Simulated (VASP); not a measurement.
Level of theory: PBE GGA, VASP's PBE PAW potentials (set 64) (plane waves; VASP).

Input for VASP

**INCAR**
```
# general
SYSTEM   =  Pb(210) slab
PREC     =  Normal
ENCUT    =  400
LREAL    =  .FALSE.
LASPH    =  .TRUE.

# electronic loop
EDIFF    =  1E-6
NELM     =  100
NELMIN   =  4
ALGO     =  Normal
LMAXMIX  =  4

# smearing
ISMEAR   =  1
SIGMA    =  0.1

# functional
GGA      =  PE

# output
LWAVE    =  .FALSE.
LCHARG   =  .FALSE.
LORBIT   =  11
LVHAR    =  .TRUE.

# other
LDIPOL   =  .TRUE.
IDIPOL   =  3
DIPOL    =  0.5 0.5 0.5
```

**POSCAR**
```
Pb(210) slab
1
    6.1594032752     0.0000000000     0.0000000000
    4.1062688501     4.5909481262     0.0000000000
    0.0000000000     0.0000000000    30.9834661038
Pb
14
Direct
  0.5469892516   0.5469892516   0.2727560356
  0.8496229659   0.8496229659   0.2990972085
  0.1473463262   0.1473463262   0.3358684969
  0.4464774572   0.4464774572   0.3708028205
  0.7535583447   0.7535583447   0.4064402276
  0.0524768857   0.0524768857   0.4433479690
  0.3510630196   0.3510630196   0.4806940069
  0.6489369804   0.6489369804   0.5193059931
  0.9475231143   0.9475231143   0.5566520310
  0.2464416553   0.2464416553   0.5935597724
  0.5535225428   0.5535225428   0.6291971795
  0.8526536738   0.8526536738   0.6641315031
  0.1503770341   0.1503770341   0.7009027915
  0.4530107484   0.4530107484   0.7272439644
```

KPOINTS:
```
Automatic mesh
0
Gamma
 6 6 1
0 0 0
```

POTCAR, in this order: Pb_d (PBE.64 set). Program: vasp_std. Read from the step before: WAVECAR.

The run wrote:

File OSZICAR:
```
       N       E                     dE             d eps       ncg     rms          rms(c)
DAV:   1    -0.486180759428E+02   -0.48618E+02   -0.16200E-03  3663   0.101E+00    0.648E-02
DAV:   2    -0.486190805574E+02   -0.10046E-02   -0.81564E-03  3856   0.199E+00    0.101E-01
DAV:   3    -0.486171059887E+02    0.19746E-02   -0.27698E-03  3748   0.121E+00    0.498E-03
DAV:   4    -0.486171113958E+02   -0.54071E-05   -0.59935E-05  3570   0.384E-02    0.442E-03
DAV:   5    -0.486171117345E+02   -0.33874E-06   -0.41807E-06  3050   0.116E-02
   1 F= -.48617112E+02 E0= -.48616520E+02  d E =-.177513E-02
```

File OUTCAR:
```
------------------------ aborting loop because EDIFF is reached ----------------------------------------
  FORCE on cell =-STRESS in cart. coord.  units (eV):
  Direction    XX          YY          ZZ          XY          YZ          ZX
  --------------------------------------------------------------------------------------
  Total       -1.3803991     -1.3020222     -1.1135743     -0.0438140      0.2183151      0.4881674
  in kB       -2.5243190     -2.3809920     -2.0363797     -0.0801222      0.3992301      0.8927057
  external PRESSURE =      -2.3138969 kB  Pullay stress =       0.0000000 kB
  volume of cell :      876.13
      direct lattice vectors                 reciprocal lattice vectors
     6.159403275  0.000000000  0.000000000     0.162353390 -0.145213287  0.000000000
     4.106268850  4.590948126  0.000000000     0.000000000  0.217819930  0.000000000
     0.000000000  0.000000000 30.983466104     0.000000000  0.000000000  0.032275279
 POSITION                                       TOTAL-FORCE (eV/Angst)
 -----------------------------------------------------------------------------------
      5.61521      2.51120      8.45093        -0.011678     -0.005222      0.018608
      8.72195      3.90057      9.26707        -0.001111     -0.000497      0.013690
      1.51261      0.67646     10.40637        -0.024070     -0.010764     -0.000490
      4.58339      2.04975     11.48876        -0.010935     -0.004890      0.023640
      7.73578      3.45955     12.59293         0.007356      0.003290      0.022399
      0.53871      0.24092     13.73646         0.001631      0.000730      0.011949
      3.60390      1.61171     14.89357         0.000650      0.000290      0.003918
      6.66177      2.97924     16.08990        -0.000650     -0.000290     -0.003918
      9.72696      4.35003     17.24701        -0.001631     -0.000730     -0.011949
      2.52989      1.13140     18.39054        -0.007356     -0.003290     -0.022399
      5.68228      2.54119     19.49471         0.010935      0.004890     -0.023640
      8.75306      3.91449     20.57710         0.024070      0.010764      0.000490
      1.54372      0.69037     21.71640         0.001111      0.000497     -0.013690
      4.65046      2.07975     22.53254         0.011678      0.005222     -0.018608
 -----------------------------------------------------------------------------------
    total drift:                                0.000000      0.000000     -0.000000
  FREE ENERGIE OF THE ION-ELECTRON SYSTEM (eV)
  ---------------------------------------------------
  free  energy   TOTEN  =       -48.6171117345 eV

  energy  without entropy=      -48.6153366080  energy(sigma->0) =      -48.61652003

 total charge

# of ion       s       p       d       tot
------------------------------------------
    1        1.393   0.729   9.801  11.923
    2        1.390   0.731   9.802  11.923
    3        1.401   0.737   9.807  11.945
    4        1.400   0.755   9.807  11.962
    5        1.405   0.719   9.808  11.931
    6        1.406   0.715   9.806  11.927
    7        1.404   0.707   9.807  11.918
    8        1.404   0.707   9.807  11.918
    9        1.406   0.715   9.806  11.927
   10        1.405   0.719   9.808  11.931
   11        1.400   0.755   9.807  11.962
   12        1.401   0.737   9.807  11.945
   13        1.390   0.731   9.802  11.923
   14        1.393   0.729   9.801  11.923
--------------------------------------------------
tot         19.597  10.186 137.276 167.059
```
(Selected blocks of OUTCAR.)

The cell is a thin slab with vacuum, built from Pb (fcc): (210) face.
